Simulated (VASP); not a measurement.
VASP runs on Yb (space group Fm-3m) share one base input (PBE GGA, plane waves, VASP's PBE PAW potentials (set 64)) and change the settings named in each case.

### INCAR
```
SYSTEM = Yb
PREC = Accurate
ENCUT = 300
EDIFF = 1E-6
NELM = 100
ALGO = Normal
LREAL = .FALSE.
LASPH = .TRUE.
ISMEAR = -1
SIGMA = 0.1
GGA = PE
LMAXMIX = 6
LWAVE = .FALSE.
LCHARG = .FALSE.
ISIF = 2
```

### KPOINTS
```
Automatic mesh
0
Gamma
7 7 7
0 0 0
```

File POSCAR:
```
Yb
1.0
  0.0000000000   2.7518710000   2.7518710000
  2.7518710000   0.0000000000   2.7518710000
  2.7518710000   2.7518710000   0.0000000000
Yb
1
Cart
  0.0000000000   0.0000000000   0.0000000000
```

POTCAR, in this order: Yb_2 (PBE.64 set). Program: vasp_std.

```json
[
 {"change": "base run", "E(σ→0) (eV/atom)": "-1.4665", "pressure (GPa)": "-0.48", "−TS (eV)": "-0.0324"},
 {"change": "GGA = PS", "E(σ→0) (eV/atom)": "-1.7255", "pressure (GPa)": "-1.55", "−TS (eV)": "-0.0326"},
 {"change": "GGA_COMPAT = .FALSE., LNONCOLLINEAR = .TRUE., LSORBIT = .TRUE., MAGMOM = 0.0 0.0 0.0, program vasp_ncl", "E(σ→0) (eV/atom)": "-1.7765", "pressure (GPa)": "-0.58", "−TS (eV)": "-0.0321"},
 {"change": "KPOINTS 6×6×6 Γ-centred mesh", "E(σ→0) (eV/atom)": "-1.4342", "pressure (GPa)": "-0.41", "−TS (eV)": "-0.0421"}
]
```
 Energies of different potentials or functionals have different zeros. The 4f electrons are frozen in the core of the lanthanide potential, so the 4f levels are missing from the bands. The shell is full in this divalent potential and carries no moment.  At 300 eV the pressure can carry a Pulay error.

Left out are runs that ran out of time, are held back, or changed the cell or the kind of run, fixed moments of cells without a moment, rows past the twelfth, gaps on odd meshes, pressures of charged cells and columns that move by less than the noise.

The structure comes from a computed database's Yb entry; how it stands against other phases isn't given here. The cell was not relaxed at this level, its lattice was scaled by up to 2.5 %.
